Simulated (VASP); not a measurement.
OSZICAR of a VASP run on As:

OSZICAR:
```
       N       E                     dE             d eps       ncg     rms           ort
SDA:   1    -0.178509905251E+01   -0.17851E+01    0.00000E+00     8   0.765E-02   0.000E+00
CGA:   2    -0.178742537607E+01   -0.23263E-02   -0.23310E-02     8   0.136E-02  -0.467E-04
CGA:   3    -0.178785996771E+01   -0.43459E-03   -0.43649E-03     8   0.231E-03  -0.154E-04
CGA:   4    -0.178793480098E+01   -0.74833E-04   -0.74849E-04     8   0.397E-04  -0.160E-06
CGA:   5    -0.178794789919E+01   -0.13098E-04   -0.13093E-04     8   0.691E-05   0.145E-07
CGA:   6    -0.178795098423E+01   -0.30850E-05   -0.32339E-05     8   0.221E-05  -0.659E-06
CGA:   7    -0.178795169189E+01   -0.70766E-06   -0.72551E-06     8   0.474E-06  -0.181E-06
   1 F= -.17879517E+01 E0= -.17879517E+01  d E =-.779001E-22  mag=     3.0000
```

Task: Which electronic solver shows in the log?

Result: It is steepest descent (the opening step of the all-band solvers) and then all-band conjugate gradients (ALGO = All or Conjugate). The INCAR had ALGO = All.

Task: How was spin treated?

Result: Collinear spin (ISPIN = 2): the summary line carries one mag value, 3.00 μB in the cell.

Task: Can the final energy be trusted as converged?

Result: The calculation finished and met its thresholds. It stopped with EDIFF = 1E-6, NELM = 200 (RPBE GGA, plane waves, VASP's PBE PAW potentials (set 64)). The moment of 3 μB is that of the atom's ground state, with three unpaired 4p electrons.

The cell is a free atom in a box. The total moment is imposed (NUPDOWN = 3), in line with Hund's rule for a half-filled p shell.
